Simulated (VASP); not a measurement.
All values below come from LDA (Ceperley-Alder, Perdew-Zunger), VASP's LDA PAW potentials (set 64) (plane waves; VASP 6.6.1).

VASP ran on this input.

### INCAR
```
SYSTEM=SiC
PREC=Accurate; ENCUT=520; LREAL=.FALSE.
LASPH=.TRUE.
EDIFF=1E-8; NELM=100; ALGO=Normal
ISMEAR=0; SIGMA=0.05
IBRION=1; NSW=30; ISIF=2
EDIFFG=-0.001
LWAVE=.FALSE.; LCHARG=.FALSE.
```

File KPOINTS:
```
Automatic mesh
0
Gamma
9 9 9
0 0 0
```

POSCAR:
```
SiC
1
   -0.0000000000     2.1942865223     2.1942865223
    2.1942865223     0.0000000000     2.1942865223
    2.1942865223     2.1942865223    -0.0000000000
Si C
1 1
Direct
  0.0000000000   0.0000000000   0.0000000000
  0.2500000000   0.2500000000   0.2500000000
```

POTCAR, in this order: Si C (LDA.64 set). Program: vasp_std.

Output

**OUTCAR**
```
 ion  position               nearest neighbor table
   1  0.000  0.000  0.000-   2 1.90   2 1.90   2 1.90   2 1.90
   2  0.250  0.250  0.250-   1 1.90   1 1.90   1 1.90   1 1.90
  LATTYP: Found a face centered cubic cell.
 ALAT       =     4.3885730446
 Subroutine PRICEL returns:
 Original cell was already a primitive cell.
 Subroutine GETGRP returns: Found 24 space group operations
The static configuration has the point symmetry T_d .
The dynamic configuration has the point symmetry T_d .
 Subroutine INISYM returns: Found 24 space group operations
 Subroutine IBZKPT returns following result:
 Found     35 irreducible k-points:

 Following reciprocal coordinates:
            Coordinates               Weight
  0.000000  0.000000  0.000000      1.000000
  0.111111  0.000000  0.000000      8.000000
  0.222222  0.000000  0.000000      8.000000
  0.333333  0.000000  0.000000      8.000000
  0.444444  0.000000  0.000000      8.000000
  0.111111  0.111111  0.000000      6.000000
  0.222222  0.111111  0.000000     24.000000
  0.333333  0.111111  0.000000     24.000000
  0.444444  0.111111  0.000000     24.000000
 -0.444444  0.111111  0.000000     24.000000
 -0.333333  0.111111  0.000000     24.000000
 -0.222222  0.111111  0.000000     24.000000
 -0.111111  0.111111  0.000000     12.000000
  0.222222  0.222222  0.000000      6.000000
  0.333333  0.222222  0.000000     24.000000
  0.444444  0.222222  0.000000     24.000000
 -0.444444  0.222222  0.000000     24.000000
 -0.333333  0.222222  0.000000     24.000000
 -0.222222  0.222222  0.000000     12.000000
  0.333333  0.333333  0.000000      6.000000
  0.444444  0.333333  0.000000     24.000000
 -0.444444  0.333333  0.000000     24.000000
 -0.333333  0.333333  0.000000     12.000000
  0.444444  0.444444  0.000000      6.000000
...
```

**OSZICAR**
```
       N       E                     dE             d eps       ncg     rms          rms(c)
DAV:   1     0.321209784390E+01    0.32121E+01   -0.42092E+03   592   0.848E+02
DAV:   2    -0.181981658482E+02   -0.21410E+02   -0.20293E+02   840   0.107E+02
DAV:   3    -0.185911747668E+02   -0.39301E+00   -0.39301E+00   624   0.182E+01
DAV:   4    -0.185925355206E+02   -0.13608E-02   -0.13608E-02   888   0.120E+00
DAV:   5    -0.185925361681E+02   -0.64742E-06   -0.64742E-06   632   0.198E-02    0.884E+00
DAV:   6    -0.167088998184E+02    0.18836E+01   -0.84076E+00   624   0.161E+01    0.386E+00
DAV:   7    -0.166413675095E+02    0.67532E-01   -0.30180E-01   848   0.404E+00    0.174E+00
DAV:   8    -0.166210354787E+02    0.20332E-01   -0.24534E-02   600   0.125E+00    0.180E-01
DAV:   9    -0.166208188140E+02    0.21666E-03   -0.99129E-04   896   0.249E-01    0.904E-02
DAV:  10    -0.166208268183E+02   -0.80044E-05   -0.90469E-05   616   0.673E-02    0.248E-02
DAV:  11    -0.166208267976E+02    0.20776E-07   -0.41760E-06   872   0.139E-02    0.116E-02
DAV:  12    -0.166208266193E+02    0.17827E-06   -0.73713E-07   608   0.546E-03    0.760E-04
DAV:  13    -0.166208266208E+02   -0.15053E-08   -0.10397E-08   680   0.908E-04
   1 F= -.16620827E+02 E0= -.16620827E+02  d E =-.166208E+02
```

**OUTCAR**
```
------------------------ aborting loop because EDIFF is reached ----------------------------------------
  FORCE on cell =-STRESS in cart. coord.  units (eV):
  Direction    XX          YY          ZZ          XY          YZ          ZX
  --------------------------------------------------------------------------------------
  Total       -1.0964616     -1.0964616     -1.0964616      0.0000000      0.0000000      0.0000000
  in kB      -83.1369311    -83.1369311    -83.1369311      0.0000000      0.0000000      0.0000000
  external PRESSURE =     -83.1369311 kB  Pullay stress =       0.0000000 kB
  volume of cell :       21.13
      direct lattice vectors                 reciprocal lattice vectors
     0.000000000  2.194286522  2.194286522    -0.227864499  0.227864499  0.227864499
     2.194286522  0.000000000  2.194286522     0.227864499 -0.227864499  0.227864499
     2.194286522  2.194286522  0.000000000     0.227864499  0.227864499 -0.227864499
  FREE ENERGIE OF THE ION-ELECTRON SYSTEM (eV)
  ---------------------------------------------------
  free  energy   TOTEN  =       -16.6208266208 eV

  energy  without entropy=      -16.6208266208  energy(sigma->0) =      -16.62082662

 reached required accuracy - stopping structural energy minimisation
```
(Selected blocks of OUTCAR.)

The compound is SiC in the zinc blende structure. This cell is one point of a volume scan, at 1.04 of the reference volume.
